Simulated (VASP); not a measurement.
Method: SCAN meta-GGA, VASP's PBE PAW potentials (set 64) (plane waves; VASP 6.6.1).

A VASP calculation is set up with these files.

### KPOINTS
```
Regular mesh
0
Gamma
  13 13 13
0 0 0
```

INCAR:
```
! general
SYSTEM   =  TaC
PREC     =  Accurate
ENCUT    =  520
LREAL    =  F
LASPH    =  T

! electronic loop
EDIFF    =  1E-6
NELM     =  100
ALGO     =  Normal
LMAXMIX  =  6
LMIXTAU  =  T

! smearing
ISMEAR   =  1
SIGMA    =  0.1

! functional
METAGGA  =  SCAN

! ions
IBRION   =  2
NSW      =  60
ISIF     =  3
EDIFFG   =  -0.01

! output
LWAVE    =  F
LCHARG   =  F
```

**POSCAR**
```
TaC
1
    0.0000000000     2.2237865892     2.2237865892
    2.2237865892     0.0000000000     2.2237865892
    2.2237865892     2.2237865892    -0.0000000000
Ta C
1 1
Direct
  0.0000000000   0.0000000000   0.0000000000
  0.5000000000   0.5000000000   0.5000000000
```

POTCAR, in this order: Ta_pv C (PBE.64 set). Program: vasp_std.

Output

OUTCAR:
```
 ion  position               nearest neighbor table
   1  0.000  0.000  0.000-   2 2.22   2 2.22   2 2.22   2 2.22   2 2.22   2 2.22
   2  0.500  0.500  0.500-   1 2.22   1 2.22   1 2.22   1 2.22   1 2.22   1 2.22
  LATTYP: Found a face centered cubic cell.
 ALAT       =     4.4475731784
 Subroutine PRICEL returns:
 Original cell was already a primitive cell.
 Subroutine GETGRP returns: Found 48 space group operations
The static configuration has the point symmetry O_h .
The dynamic configuration has the point symmetry O_h .
 Subroutine INISYM returns: Found 48 space group operations
 Subroutine IBZKPT returns following result:
 Found     84 irreducible k-points:

 Following reciprocal coordinates:
            Coordinates               Weight
  0.000000  0.000000  0.000000      1.000000
  0.076923  0.000000  0.000000      8.000000
  0.153846  0.000000  0.000000      8.000000
  0.230769  0.000000  0.000000      8.000000
  0.307692  0.000000  0.000000      8.000000
  0.384615  0.000000  0.000000      8.000000
  0.461538  0.000000  0.000000      8.000000
  0.076923  0.076923  0.000000      6.000000
  0.153846  0.076923  0.000000     24.000000
  0.230769  0.076923  0.000000     24.000000
  0.307692  0.076923  0.000000     24.000000
  0.384615  0.076923  0.000000     24.000000
  0.461538  0.076923  0.000000     24.000000
 -0.461538  0.076923  0.000000     24.000000
 -0.384615  0.076923  0.000000     24.000000
 -0.307692  0.076923  0.000000     24.000000
 -0.230769  0.076923  0.000000     24.000000
 -0.153846  0.076923  0.000000     24.000000
 -0.076923  0.076923  0.000000     12.000000
  0.153846  0.153846  0.000000      6.000000
  0.230769  0.153846  0.000000     24.000000
  0.307692  0.153846  0.000000     24.000000
  0.384615  0.153846  0.000000     24.000000
  0.461538  0.153846  0.000000     24.000000
...
```

**OSZICAR**
```
       N       E                     dE             d eps       ncg     rms          rms(c)
DAV:   1     0.208043808784E+02    0.20804E+02   -0.84321E+03  1848   0.136E+03
DAV:   2    -0.819268668200E+02   -0.10273E+03   -0.99029E+02  2159   0.328E+02
DAV:   3    -0.851220640154E+02   -0.31952E+01   -0.31312E+01  2378   0.518E+01
DAV:   4    -0.851667394212E+02   -0.44675E-01   -0.44563E-01  2149   0.566E+00
DAV:   5    -0.851674600903E+02   -0.72067E-03   -0.72034E-03  2359   0.573E-01    0.267E+01
DAV:   6    -0.777832691040E+02    0.73842E+01   -0.14066E+01  2055   0.394E+01    0.101E+01
DAV:   7    -0.778709175636E+02   -0.87648E-01   -0.52001E-01  1941   0.823E+00    0.568E+00
DAV:   8    -0.770387128682E+02    0.83220E+00   -0.37877E-01  2089   0.757E+00    0.777E-01
DAV:   9    -0.778624176020E+02   -0.82370E+00   -0.49112E-01  2005   0.761E+00    0.709E-01
DAV:  10    -0.778785777034E+02   -0.16160E-01   -0.39120E-02  1968   0.260E+00    0.403E-01
DAV:  11    -0.778402234984E+02    0.38354E-01   -0.46311E-02  2081   0.220E+00    0.252E-01
DAV:  12    -0.778748757351E+02   -0.34652E-01   -0.11113E-02  1857   0.177E+00    0.123E-01
DAV:  13    -0.778751960277E+02   -0.32029E-03   -0.10016E-03  1980   0.527E-01    0.973E-02
DAV:  14    -0.778757033107E+02   -0.50728E-03   -0.79501E-04  1985   0.323E-01    0.489E-02
DAV:  15    -0.778757976624E+02   -0.94352E-04   -0.59688E-05  2018   0.105E-01    0.377E-02
DAV:  16    -0.778757781997E+02    0.19463E-04   -0.21759E-04  2101   0.132E-01    0.454E-03
DAV:  17    -0.778757857216E+02   -0.75219E-05   -0.23883E-05  1881   0.749E-02    0.275E-03
DAV:  18    -0.778757902046E+02   -0.44830E-05   -0.41857E-07  1059   0.104E-02    0.205E-03
DAV:  19    -0.778757916309E+02   -0.14263E-05   -0.72530E-07   960   0.102E-02    0.895E-04
DAV:  20    -0.778757916909E+02   -0.59954E-07   -0.11453E-07   945   0.412E-03
   1 F= -.77875792E+02 E0= -.77875660E+02  d E =-.778758E+02
       N       E                     dE             d eps       ncg     rms          rms(c)
DAV:   1    -0.778762309589E+02   -0.43933E-03   -0.19319E-02  1869   0.204E+00    0.274E-01
DAV:   2    -0.778757834841E+02    0.44747E-03   -0.78856E-04  1887   0.411E-01    0.104E-01
DAV:   3    -0.778756954585E+02    0.88026E-04   -0.33371E-04  1993   0.276E-01    0.182E-02
DAV:   4    -0.778756518662E+02    0.43592E-04   -0.27314E-04  1873   0.236E-01    0.138E-02
DAV:   5    -0.778756915018E+02   -0.39636E-04   -0.70175E-05  1882   0.123E-01    0.771E-03
DAV:   6    -0.778756846731E+02    0.68286E-05   -0.23550E-05  1957   0.555E-02    0.640E-03
DAV:   7    -0.778756964474E+02   -0.11774E-04   -0.11674E-05  1911   0.384E-02    0.129E-03
DAV:   8    -0.778756948894E+02    0.15580E-05   -0.30667E-07   954   0.731E-03    0.568E-04
DAV:   9    -0.778756957167E+02   -0.82725E-06   -0.10948E-07   951   0.445E-03
   2 F= -.77875696E+02 E0= -.77875563E+02  d E =0.959742E-04
       N       E                     dE             d eps       ncg     rms          rms(c)
DAV:   1    -0.778760829463E+02   -0.38806E-03   -0.10154E-02  1869   0.148E+00    0.199E-01
DAV:   2    -0.778758524403E+02    0.23051E-03   -0.41592E-04  1881   0.299E-01    0.751E-02
DAV:   3    -0.778758056611E+02    0.46779E-04   -0.17449E-04  1990   0.200E-01    0.129E-02
DAV:   4    -0.778758074905E+02   -0.18295E-05   -0.13576E-04  1864   0.169E-01    0.928E-03
DAV:   5    -0.778758097502E+02   -0.22597E-05   -0.35172E-05  1882   0.890E-02    0.563E-03
DAV:   6    -0.778758152842E+02   -0.55340E-05   -0.11890E-05  1947   0.395E-02    0.469E-03
DAV:   7    -0.778758084890E+02    0.67952E-05   -0.62690E-06  1887   0.279E-02    0.912E-04
DAV:   8    -0.778758095536E+02   -0.10646E-05   -0.16205E-07   945   0.529E-03    0.395E-04
DAV:   9    -0.778758089855E+02    0.56806E-06   -0.56676E-08   945   0.321E-03
   3 F= -.77875809E+02 E0= -.77875677E+02  d E =-.172947E-04
```

File OUTCAR:
```
------------------------ aborting loop because EDIFF is reached ----------------------------------------
  FORCE on cell =-STRESS in cart. coord.  units (eV):
  Direction    XX          YY          ZZ          XY          YZ          ZX
  --------------------------------------------------------------------------------------
  Total       -0.0016232     -0.0016232     -0.0016232     -0.0000000     -0.0000000      0.0000000
  in kB       -0.1183430     -0.1183430     -0.1183430     -0.0000000     -0.0000000      0.0000000
  external PRESSURE =      -0.1183430 kB  Pullay stress =       0.0000000 kB
  volume of cell :       21.98
      direct lattice vectors                 reciprocal lattice vectors
    -0.000000000  2.223170193  2.223170193    -0.224904059  0.224904059  0.224904059
     2.223170193  0.000000000  2.223170193     0.224904059 -0.224904059  0.224904059
     2.223170193  2.223170193  0.000000000     0.224904059  0.224904059 -0.224904059
 POSITION                                       TOTAL-FORCE (eV/Angst)
 -----------------------------------------------------------------------------------
      0.00000      0.00000      0.00000         0.000000      0.000000      0.000000
      2.22317      2.22317      2.22317        -0.000000     -0.000000     -0.000000
 -----------------------------------------------------------------------------------
    total drift:                                0.000000     -0.000000     -0.000000
  FREE ENERGIE OF THE ION-ELECTRON SYSTEM (eV)
  ---------------------------------------------------
  free  energy   TOTEN  =       -77.8758089855 eV

  energy  without entropy=      -77.8754125193  energy(sigma->0) =      -77.87567683

 reached required accuracy - stopping structural energy minimisation
```
(Selected blocks of OUTCAR.)

**CONTCAR**
```
TaC
   1.00000000000000
    -0.0000000000000000    2.2231701934255432    2.2231701934255432
     2.2231701934255432    0.0000000000000000    2.2231701934255432
     2.2231701934255432    2.2231701934255432    0.0000000000000000
  Ta              C
     1     1
Direct
     0.0000000000000000    0.0000000000000000    0.0000000000000000
     0.5000000000000000    0.5000000000000000    0.5000000000000000
```

The structure comes from a measured TaC entry (Fm-3m) of the Crystallography Open Database, whose conditions weren't checked. This run relaxes it. Symmetry was kept, so distortions that lower it aren't found. The start is the result of an earlier pass. The electron count is odd and the run is not spin-polarised, which forces a metal.
